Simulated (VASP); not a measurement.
Consider the following.

```xyz
4
Lattice="3.8840 0.0000 0.0000 0.0000 3.8840 0.0000 0.0000 0.0000 3.8840" Properties=species:S:1:pos:R:3 pbc="T T T"
Cu     0.0000     1.9420     1.9420
Cu     1.9420     0.0000     1.9420
Cu     1.9420     1.9420     0.0000
Au     0.0000     0.0000     0.0000
```

These are vdW-DF2, VASP's PBE PAW potentials (set 64) (plane waves; VASP 6.6.1) values and carry that method's errors. Numerical set-up: 520 eV cut-off, 8×8×8 Γ-centred mesh, first-order Methfessel-Paxton smearing of 0.10 eV, potentials Cu Au.

Problem. Give the stress tensor in GPa (positive for a compressed cell).

Solution. 
```
3.01  0.00  0.00
0.00  3.01  0.00
0.00  0.00  3.01
```
The pressure is its mean diagonal, 3.01 GPa.

The compound is Cu3Au in the L1_2 structure. This cell is one point of a volume scan, at 0.97 of the reference volume.
